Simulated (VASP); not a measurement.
# Ta7O in VASP: core levels with PBE

Aim: the core levels of Ta7O with PBE.

All numbers are computed with VASP 6.6.1; they aren't measurements. Logs are shortened: lines on timing, memory, paths and dates and some standing lists are left out, and cuts for length are marked.

### 1 The slab as given

The cell holds a slab with vacuum, 16 atoms: a = 5.750 Å, b = 2.875 Å, c = 28.086 Å, α = 90.00°, β = 90.00°, γ = 70.53°.

The cell was built by a generator and needn't be a form met in nature.

### 2 Core levels, PBE

Contents of INCAR:

```
PREC = Accurate ; ENCUT = 520
EDIFF = 1E-6 ; ISMEAR = 1
SIGMA = 0.1 ; LREAL = False
LASPH = True ; NELM = 100
ALGO = Normal ; ISIF = 2
LWAVE = False ; LCHARG = False
GGA = PE ; ICORELEVEL = 1
NCORE = 4
```

Contents of KPOINTS:

```
regular mesh
0
Gamma
  6 12 1
```

Contents of POSCAR:

```
Ta7O                                    
1.0
    3.3200000000      4.6951890271      0.0000000000
   -1.6600000000      2.3475945135      0.0000000000
    0.0000000000      0.0000000000     28.0855670812
  Ta              O             
    14     2
Direct
     0.9877805563083505    0.9493419297039931    0.2489919378751795
     0.4860486081409576    0.0140617481382835    0.2518275703690780
     0.2492428080389594    0.5021694094589980    0.3338378246705584
     0.7501178726437848    0.5047559874181531    0.3317650481188417
     0.0016540992813678    0.0122878740170459    0.4162809485212332
     0.5038143166629786    0.0123018913070353    0.4165022208022279
     0.2529303545651354    0.5101823732952485    0.5000000000000000
     0.7534506286753526    0.5140157370598271    0.5000000000000000
     0.0016540992813678    0.0122878740170459    0.5837190514787666
     0.5038143166629786    0.0123018913070353    0.5834977791977719
     0.2492428080389594    0.5021694094589980    0.6661621753294416
     0.7501178726437848    0.5047559874181531    0.6682349518811586
     0.9877805563083505    0.9493419297039931    0.7510080621248203
     0.4860486081409576    0.0140617481382835    0.7481724296309220
     0.1831512473033566    0.3229821047789521    0.7892760525171844
     0.1831512473033566    0.3229821047789521    0.2107239474828156
```

Potentials or basis: VASP PAW PBE potentials, release 64 (Ta_pv, O).

The run is started by

```sh
$ cat potpaw_PBE.64/Ta_pv/POTCAR potpaw_PBE.64/O/POTCAR > POTCAR
$ mpirun -np 8 vasp_std > vasp.out
```

OUTCAR:

```text
PREC = Accurate
   ENCUT = 520
   EDIFF = 1E-6
   ISMEAR = 1
   LREAL = False
   LASPH = True
   NELM = 100
   ISIF = 2
   GGA = PE

 ion  position               nearest neighbor table
   1  0.988  0.949  0.249-  16 2.08  16 2.09   2 2.83   3 2.88   4 2.89   2 2.93   4 3.17   2 3.21
                             2 3.44   3 3.47
   2  0.486  0.014  0.252-  16 2.03   3 2.80   1 2.83   4 2.83   1 2.93   1 3.21   3 3.27   4 3.28
                             1 3.44
   3  0.249  0.502  0.334-   2 2.80   6 2.85   5 2.85   4 2.87   1 2.88   4 2.88   2 3.27   5 3.27
                             4 3.32   4 3.32   6 3.33   1 3.47
   4  0.750  0.505  0.332-   2 2.83   3 2.87   3 2.88   5 2.89   1 2.89   6 2.90   1 3.17   2 3.28
                             6 3.32   3 3.32   3 3.32   5 3.36
   5  0.002  0.012  0.416-   3 2.85   6 2.86   8 2.88   7 2.88   6 2.89   4 2.89   3 3.27   6 3.31
                             8 3.31   7 3.32   6 3.33   4 3.36
   6  0.504  0.012  0.417-   3 2.85   5 2.86   8 2.87   7 2.87   5 2.89   4 2.90   5 3.31   4 3.32
                             8 3.32   7 3.32   5 3.33   3 3.33
   7  0.253  0.510  0.500-   8 2.87   6 2.87  10 2.87   8 2.88   9 2.88   5 2.88   8 3.32   9 3.32
                             5 3.32   8 3.32  10 3.32   6 3.32
   8  0.753  0.514  0.500-   7 2.87   6 2.87  10 2.87   5 2.88   9 2.88   7 2.88   5 3.31   9 3.31
                             7 3.32   6 3.32  10 3.32   7 3.32
   9  0.002  0.012  0.584-  11 2.85  10 2.86   8 2.88   7 2.88  10 2.89  12 2.89  11 3.27  10 3.31
                             8 3.31   7 3.32  10 3.33  12 3.36
  10  0.504  0.012  0.583-  11 2.85   9 2.86   8 2.87   7 2.87   9 2.89  12 2.90   9 3.31  12 3.32
                             8 3.32   7 3.32   9 3.33  11 3.33
  11  0.249  0.502  0.666-  14 2.80  10 2.85   9 2.85  12 2.87  13 2.88  12 2.88  14 3.27   9 3.27
                            12 3.32  12 3.32  10 3.33  13 3.47
  12  0.750  0.505  0.668-  14 2.83  11 2.87  11 2.88   9 2.89  13 2.89  10 2.90  13 3.17  14 3.28
                            10 3.32  11 3.32  11 3.32   9 3.36
  13  0.988  0.949  0.751-  15 2.08  15 2.09  14 2.83  11 2.88  12 2.89  14 2.93  12 3.17  14 3.21
                            14 3.44  11 3.47
  14  0.486  0.014  0.748-  15 2.03  11 2.80  13 2.83  12 2.83  13 2.93  13 3.21  11 3.27  12 3.28
                            13 3.44
  15  0.183  0.323  0.789-  14 2.03  13 2.08  13 2.09
  16  0.183  0.323  0.211-   2 2.03   1 2.08   1 2.09

  LATTYP: Found a simple monoclinic cell.
 ALAT       =     2.8752043405
 B/A-ratio  =     9.7681986234
 C/A-ratio  =     1.9148542155
 COS(beta)  =    -0.1740776560

  Lattice vectors:

 A1 = (  -1.6600000000,   2.3475945135,   0.0000000000)
 A2 = (   0.0000000000,   0.0000000000,  28.0855670812)
 A3 = (   4.9800000000,   2.3475945136,   0.0000000000)

Analysis of symmetry for initial positions (statically):
=====================================================================
 Subroutine PRICEL returns:
 Original cell was already a primitive cell.

 Routine SETGRP: Setting up the symmetry group for a
 simple monoclinic supercell.

 Subroutine GETGRP returns: Found  2 space group operations
 (whereof  2 operations were pure point group operations)
 out of a pool of  4 trial point group operations.

The static configuration has the point symmetry C_1h.

Analysis of symmetry for dynamics (positions and initial velocities):
=====================================================================
 Subroutine PRICEL returns:
 Original cell was already a primitive cell.

 Routine SETGRP: Setting up the symmetry group for a
 simple monoclinic supercell.

 Subroutine GETGRP returns: Found  2 space group operations
 (whereof  2 operations were pure point group operations)
 out of a pool of  4 trial point group operations.

The dynamic configuration has the point symmetry C_1h.

 Subroutine INISYM returns: Found  2 space group operations
 (whereof  2 operations are pure point group operations),
 and found     1 'primitive' translations

----------------------------------------------------------------------------------------

                                     Primitive cell

  volume of cell :     437.7986

[... 131 lines left out ...]
   LSORBIT =      F    spin-orbit coupling
   LASPH  =      T    aspherical Exc in radial PAW
   ENCUT  =  520.0 eV  38.22 Ry    6.18 a.u.  10.69  5.35 52.22*2*pi/ulx,y,z
   NELM   =    100;   NELMIN=  2; NELMDL= -5     # of ELM steps
   EDIFF  = 0.1E-05   stopping-criterion for ELM
   LREAL  =      F    real-space projection
   EDIFFG = 0.1E-04   stopping-criterion for IOM
   NSW    =      0    number of steps for IOM
   IBRION =     -1    ionic relax: 0-MD 1-quasi-New 2-CG
   NFREE  =      0    steps in history (QN), initial steepest desc. (CG)
   ISIF   =      2    stress and relaxation
   ISYM   =      2    0-nonsym 1-usesym 2-fastsym
   POTIM  = 0.5000    time-step for ionic-motion
   TEBEG  =    0.0;   TEEND  =   0.0 temperature during run
   PSTRESS=    0.0 pullay stress
   NELECT =     166.0000    total number of electrons
   NUPDOWN=      -1.0000    fix difference up-down
   EMIN   =  10.00;   EMAX   =-10.00  energy-range for DOS
   EFERMI =   0.00;   METHOD = LEGACY
   ISMEAR =     1;   SIGMA  =   0.10  broadening in eV -4-tet -1-fermi 0-gaus
   EFERMI_NEDOS =   21; number of points for ismear=-14 and -15
   IALGO  =     38    algorithm
   IMIX   =      4    mixing-type and parameters
     AMIX     =   0.40;   BMIX     =  1.00
     AMIX_MAG =   1.60;   BMIX_MAG =  1.00
  volume/ion in A,a.u.               =      27.36       184.65
  Fermi-wavevector in a.u.,A,eV,Ry     =   1.184912  2.239159 19.102801  1.404016
  Thomas-Fermi vector in A             =   2.321116
   LORBIT       =      0    0 simple, 1 ext, 2 COOP (PROOUT), +10 PAW based schemes
   GGA     = PE    functional components
   LHFCALC =     F    Hartree Fock is set to
   AEXX    =    0.0000 exact exchange contribution
   IVDW    =     0    specifies the selected vdW correction
   LEPSILON=     F    determine dielectric tensor
   LRPA    =     F    only Hartree local field effects (RPA)
 non-spin polarized calculation
 Methfessel and Paxton  Order N= 1 SIGMA  =   0.10
  energy-cutoff  :      520.00
  volume of cell :      437.80
 maximum number of plane-waves:     11845
 NGX is ok and might be reduce to    48
   NGX = 21   NGY = 11   NGZ =105

 number of electron     166.0000006 magnetization

 Free energy of the ion-electron system (eV)
  ---------------------------------------------------
  ext. energy  EPLUGINS =         0.00000000
  ---------------------------------------------------
  free energy    TOTEN  =      -180.36818514 eV

  energy without entropy =     -180.36457612  energy(sigma->0) =     -180.36698213

 the core state eigenenergies are
   1-  1s -67336.3970  2s -11562.1564  2p -10129.3336  3s  -2643.6947  3p  -2217.7369
       3d  -1721.4697  4s   -533.7638  4p   -394.0823  4d   -215.4747  4f    -18.1146
       5s    -66.3239
   2-  1s -67336.2561  2s -11561.9937  2p -10129.1725  3s  -2643.5281  3p  -2217.5706
       3d  -1721.3025  4s   -533.5931  4p   -393.9110  4d   -215.3021  4f    -17.9402
       5s    -66.1447
   3-  1s -67335.5787  2s -11561.3251  2p -10128.5032  3s  -2642.8653  3p  -2216.9077
       3d  -1720.6392  4s   -532.9388  4p   -393.2577  4d   -214.6501  4f    -17.2924
       5s    -65.5130
   4-  1s -67335.6537  2s -11561.4053  2p -10128.5832  3s  -2642.9430  3p  -2216.9854
       3d  -1720.7177  4s   -533.0125  4p   -393.3310  4d   -214.7232  4f    -17.3630
       5s    -65.5733
   5-  1s -67335.5832  2s -11561.3271  2p -10128.5055  3s  -2642.8631  3p  -2216.9055
       3d  -1720.6375  4s   -532.9302  4p   -393.2484  4d   -214.6400  4f    -17.2790
       5s    -65.4868
   6-  1s -67335.5781  2s -11561.3200  2p -10128.4985  3s  -2642.8556  3p  -2216.8980
       3d  -1720.6300  4s   -532.9221  4p   -393.2402  4d   -214.6317  4f    -17.2705
[... 10 lines left out ...]
  10-  1s -67335.5781  2s -11561.3200  2p -10128.4985  3s  -2642.8556  3p  -2216.8980
       3d  -1720.6300  4s   -532.9221  4p   -393.2402  4d   -214.6317  4f    -17.2705
       5s    -65.4778
  11-  1s -67335.5787  2s -11561.3251  2p -10128.5032  3s  -2642.8653  3p  -2216.9077
       3d  -1720.6392  4s   -532.9388  4p   -393.2577  4d   -214.6501  4f    -17.2924
       5s    -65.5130
  12-  1s -67335.6537  2s -11561.4053  2p -10128.5832  3s  -2642.9430  3p  -2216.9854
       3d  -1720.7177  4s   -533.0125  4p   -393.3310  4d   -214.7232  4f    -17.3630
       5s    -65.5733
  13-  1s -67336.3970  2s -11562.1564  2p -10129.3336  3s  -2643.6947  3p  -2217.7369
       3d  -1721.4697  4s   -533.7638  4p   -394.0823  4d   -215.4747  4f    -18.1146
       5s    -66.3239
  14-  1s -67336.2561  2s -11561.9937  2p -10129.1725  3s  -2643.5281  3p  -2217.5706
       3d  -1721.3025  4s   -533.5931  4p   -393.9110  4d   -215.3021  4f    -17.9402
       5s    -66.1447
  15-  1s   -505.3915
  16-  1s   -505.3915

 E-fermi :   1.5992     XC(G=0):  -8.2374

 val. band max:        1.5973415335   @ k =   0.3333   0.2500   0.0000
 cond. band min:       1.6006084185   @ k =   0.0000   0.2500   0.0000
 fundamental gap:      0.0032668850
 Fermi energy:         1.5991745373

 k-point     1 :       0.0000    0.0000    0.0000
  band No.  band energies     occupation
      1     -33.2651      2.00000
      2     -33.2650      2.00000
      3     -33.0286      2.00000
      4     -33.0277      2.00000
      5     -32.8583      2.00000
      6     -32.8578      2.00000
[... 2341 lines left out ...]
     94       4.4675      0.00000
     95       4.6122      0.00000

 [... further k-points ...]

 [bands above 95 left out]

------------------------ aborting loop because EDIFF is reached ----------------------------------------

  FORCE on cell =-STRESS in cart. coord.  units (eV):
  Direction    XX          YY          ZZ          XY          YZ          ZX
  --------------------------------------------------------------------------------------
  -------------------------------------------------------------------------------------
  Total       -3.2812489      5.5646282     -0.1980197     -0.2933519      0.0000000      0.0000000
  in kB      -12.0081303     20.3644352     -0.7246774     -1.0735569      0.0000000      0.0000000
  external PRESSURE =       2.5438758 kB  Pullay stress =       0.0000000 kB

 VOLUME and BASIS-vectors are now :
 -----------------------------------------------------------------------------
  energy-cutoff  :      520.00
  volume of cell :      437.80
      direct lattice vectors                 reciprocal lattice vectors
     3.320000000  4.695189027  0.000000000     0.150602410  0.106491985  0.000000000
    -1.660000000  2.347594513  0.000000000    -0.301204819  0.212983970  0.000000000
     0.000000000  0.000000000 28.085567081     0.000000000  0.000000000  0.035605477

 POSITION                                       TOTAL-FORCE (eV/Angst)
 -----------------------------------------------------------------------------------
      1.70352      6.86649      6.99308        -0.012562     -0.001335     -0.017810
      1.59034      2.31510      7.07272         0.000356     -0.020321      0.000750
     -0.00612      2.34913      9.37602         0.013459     -0.013096     -0.001985
      1.65250      4.70691      9.31781         0.015092      0.011799     -0.004554
     -0.01491      0.03661     11.69149         0.004373      0.003354      0.000254
      1.65224      2.39438     11.69770         0.000734      0.006958     -0.001018
[... 8 lines left out ...]
      0.07191      1.61816     22.16727        -0.014744     -0.000424     -0.022088
      0.07191      1.61816      5.91830        -0.014744     -0.000424      0.022088
 -----------------------------------------------------------------------------------
    total drift:                               -0.000136     -0.000206      0.000000

  FREE ENERGIE OF THE ION-ELECTRON SYSTEM (eV)
  ---------------------------------------------------
  free  energy   TOTEN  =      -180.3681851439 eV

  energy  without entropy=     -180.3645761154  energy(sigma->0) =     -180.36698213
```

It took 14 min on 8 MPI ranks of Intel Xeon Platinum 8488C (Sapphire Rapids), shared host; peak memory 0.29 GiB.

What came out:

| Property | Result |
| --- | --- |
| Free energy | -180.3682 eV |
| Largest force | 0.027 eV/Å |
| Band gap on the k mesh | none (metal or under the smearing width) |

Forces in eV/Å, atoms in the order of the input:
```
Ta  -0.013 -0.001 -0.018
Ta   0.000 -0.020  0.001
Ta   0.013 -0.013 -0.002
Ta   0.015  0.012 -0.005
Ta   0.004  0.003  0.000
Ta   0.001  0.007 -0.001
Ta  -0.013  0.019  0.000
Ta   0.000  0.007  0.000
Ta   0.004  0.003  0.000
Ta   0.001  0.007  0.001
Ta   0.013 -0.013  0.002
Ta   0.015  0.012  0.005
Ta  -0.013 -0.001  0.018
Ta   0.000 -0.020 -0.001
O   -0.015  0.000 -0.022
O   -0.015  0.000  0.022
```

Core levels (eV, on the scale of the bands):
```csv
atom,levels
1 Ta,"1s -67336.4, 2s -11562.2, 2p -10129.3, 3s -2643.7, 3p -2217.7, 3d -1721.5, 4s -533.8, 4p -394.1, 4d -215.5, 4f -18.1, 5s -66.3"
2 Ta,"1s -67336.3, 2s -11562.0, 2p -10129.2, 3s -2643.5, 3p -2217.6, 3d -1721.3, 4s -533.6, 4p -393.9, 4d -215.3, 4f -17.9, 5s -66.1"
3 Ta,"1s -67335.6, 2s -11561.3, 2p -10128.5, 3s -2642.9, 3p -2216.9, 3d -1720.6, 4s -532.9, 4p -393.3, 4d -214.7, 4f -17.3, 5s -65.5"
4 Ta,"1s -67335.7, 2s -11561.4, 2p -10128.6, 3s -2642.9, 3p -2217.0, 3d -1720.7, 4s -533.0, 4p -393.3, 4d -214.7, 4f -17.4, 5s -65.6"
5 Ta,"1s -67335.6, 2s -11561.3, 2p -10128.5, 3s -2642.9, 3p -2216.9, 3d -1720.6, 4s -532.9, 4p -393.2, 4d -214.6, 4f -17.3, 5s -65.5"
6 Ta,"1s -67335.6, 2s -11561.3, 2p -10128.5, 3s -2642.9, 3p -2216.9, 3d -1720.6, 4s -532.9, 4p -393.2, 4d -214.6, 4f -17.3, 5s -65.5"
```
